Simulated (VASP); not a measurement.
Output of a VASP run:

**OSZICAR**
```
...
DAV:  11    -0.379863979215E+01   -0.45411E-05   -0.20821E-05  1561   0.583E-02    0.779E-03
DAV:  12    -0.379863923687E+01    0.55528E-06   -0.47768E-06  1616   0.383E-02
   1 F= 0.84649809E+01 E0= 0.84649440E+01  d E =0.846498E+01
       N       E                     dE             d eps       ncg     rms          rms(c)
DAV:   1    -0.158120206030E+02   -0.12013E+02   -0.28137E+02  1636   0.232E+02    0.470E+01
DAV:   2     0.236764216611E+00    0.16049E+02   -0.47567E+01  1576   0.101E+02    0.820E+00
DAV:   3     0.116818416279E+01    0.93142E+00   -0.21061E+00  1576   0.138E+01    0.511E+00
DAV:   4     0.138365027771E+01    0.21547E+00   -0.30264E-01  1581   0.383E+00    0.310E+00
DAV:   5     0.139807646437E+01    0.14426E-01   -0.31534E-02  1696   0.175E+00    0.125E+00
DAV:   6     0.139672196135E+01   -0.13545E-02   -0.74621E-03  1646   0.811E-01    0.180E-01
DAV:   7     0.139658020534E+01   -0.14176E-03   -0.28434E-04  1666   0.150E-01    0.815E-02
DAV:   8     0.139656515438E+01   -0.15051E-04   -0.20478E-05  1666   0.339E-02    0.150E-02
DAV:   9     0.139656511077E+01   -0.43611E-07   -0.29343E-06  1516   0.149E-02
   2 F= 0.10357811E+02 E0= 0.10357829E+02  d E =0.189283E+01
       N       E                     dE             d eps       ncg     rms          rms(c)
DAV:   1    -0.115188488569E+02   -0.12915E+02   -0.17619E+02  1461   0.192E+02    0.381E+01
DAV:   2    -0.445896730786E+01    0.70599E+01   -0.17077E+01  1521   0.707E+01    0.226E+01
DAV:   3    -0.358246781376E+01    0.87650E+00   -0.12423E+00  1596   0.148E+01    0.198E+01
DAV:   4    -0.318396790619E+01    0.39850E+00   -0.49552E-01  1496   0.741E+00    0.522E+00
DAV:   5    -0.317150587366E+01    0.12462E-01   -0.34044E-02  1606   0.197E+00    0.135E+00
DAV:   6    -0.317084853930E+01    0.65733E-03   -0.45133E-03  1556   0.842E-01    0.441E-01
DAV:   7    -0.317100227557E+01   -0.15374E-03   -0.10210E-03  1721   0.358E-01    0.211E-01
DAV:   8    -0.317099657788E+01    0.56977E-05   -0.26254E-05  1546   0.638E-02    0.520E-02
DAV:   9    -0.317099742910E+01   -0.85122E-06   -0.13969E-06  1209   0.183E-02
   3 F= 0.83134547E+01 E0= 0.83134456E+01  d E =-.151526E+00
       N       E                     dE             d eps       ncg     rms          rms(c)
DAV:   1    -0.311544420829E+01    0.55552E-01   -0.86624E-02  1526   0.419E+00    0.451E-01
DAV:   2    -0.311139087880E+01    0.40533E-02   -0.90865E-03  1546   0.174E+00    0.244E-01
DAV:   3    -0.311097550127E+01    0.41538E-03   -0.11137E-03  1586   0.413E-01    0.215E-01
DAV:   4    -0.311092975783E+01    0.45743E-04   -0.16813E-04  1561   0.150E-01    0.162E-02
DAV:   5    -0.311092311492E+01    0.66429E-05   -0.39144E-05  1651   0.116E-01    0.167E-02
DAV:   6    -0.311092363601E+01   -0.52108E-06   -0.56659E-06  1536   0.266E-02
   4 F= 0.83120342E+01 E0= 0.83120269E+01  d E =-.152947E+00
       N       E                     dE             d eps       ncg     rms          rms(c)
DAV:   1    -0.309263951699E+01    0.18284E-01   -0.81232E-03  1536   0.129E+00    0.137E-01
DAV:   2    -0.309226354131E+01    0.37598E-03   -0.83907E-04  1556   0.528E-01    0.762E-02
DAV:   3    -0.309222533163E+01    0.38210E-04   -0.10265E-04  1586   0.126E-01    0.668E-02
DAV:   4    -0.309222230764E+01    0.30240E-05   -0.15645E-05  1576   0.450E-02    0.502E-03
DAV:   5    -0.309222179600E+01    0.51164E-06   -0.35651E-06  1251   0.351E-02
   5 F= 0.83119460E+01 E0= 0.83119392E+01  d E =-.153035E+00
```

OUTCAR:
```
------------------------ aborting loop because EDIFF is reached ----------------------------------------
  FORCE on cell =-STRESS in cart. coord.  units (eV):
  Direction    XX          YY          ZZ          XY          YZ          ZX
  --------------------------------------------------------------------------------------
  Total       11.4069720     11.4069720     11.4069720     -0.0000000     -0.0000000     -0.0000000
  in kB      450.1106548    450.1106548    450.1106548     -0.0000000     -0.0000000     -0.0000000
  external PRESSURE =       0.1106548 kB  Pullay stress =     450.0000000 kB
  volume of cell :       40.60
      direct lattice vectors                 reciprocal lattice vectors
     0.000000000  2.727997010  2.727997010    -0.183284658  0.183284658  0.183284658
     2.727997010  0.000000000  2.727997010     0.183284658 -0.183284658  0.183284658
     2.727997010  2.727997010 -0.000000000     0.183284658  0.183284658 -0.183284658
  FREE ENERGIE OF THE ION-ELECTRON SYSTEM (eV)
  ---------------------------------------------------
  free  energy   TOTEN  =        -3.0922217960 eV

  energy  without entropy=       -3.0922421491  energy(sigma->0) =       -3.09222858
  enthalpy is  TOTEN    =         8.3119459539 eV   P V=       11.4041677499

 reached required accuracy - stopping structural energy minimisation
```
(Selected blocks of OUTCAR.)

File POSCAR:
```
HgSe
1
    0.0000000000     2.7948741365     2.7948741365
    2.7948741365     0.0000000000     2.7948741365
    2.7948741365     2.7948741365     0.0000000000
Hg Se
1 1
Direct
  0.0000000000   0.0000000000   0.0000000000
  0.2500000000   0.2500000000   0.2500000000
```

Task: Reconstruct the remaining input files.

Result: One answer among several that fit: the input of the run itself, PBEsol GGA, plane waves, VASP's PBE PAW potentials (set 64).

**INCAR**
```
! general
SYSTEM  = HgSe
PREC    = Accurate
ENCUT   = 500   ! plane-wave cut-off (eV)
LREAL   = .FALSE.   ! projection in real space or not
LASPH   = .TRUE.   ! aspherical one-centre terms

! electronic loop
EDIFF   = 1E-6
NELM    = 100   ! most electronic steps
ALGO    = Normal
LMAXMIX = 6   ! l cut-off of mixed one-centre charges

! smearing
ISMEAR  = 1   ! Methfessel-Paxton
SIGMA   = 0.1   ! width (eV)

! functional
GGA     = PS   ! PBEsol

! ions
IBRION  = 2
NSW     = 40   ! most ionic steps
ISIF    = 3   ! ions, shape and volume
EDIFFG  = -0.02   ! ionic stop
PSTRESS = 450

! output
LWAVE   = .FALSE.
LCHARG  = .FALSE.
```

File KPOINTS:
```
K-points
0
Gamma
 11 11 11
```

POTCAR, in this order: Hg Se (PBE.64 set). Program: vasp_std.

Energy and stress use the plane-wave basis of the starting cell.

The structure was generated: HgSe was put into the zinc blende type (F-43m), which need not be its known phase. This run relaxes it under an external pressure of 45 GPa. Symmetry was kept, so distortions that lower it aren't found.
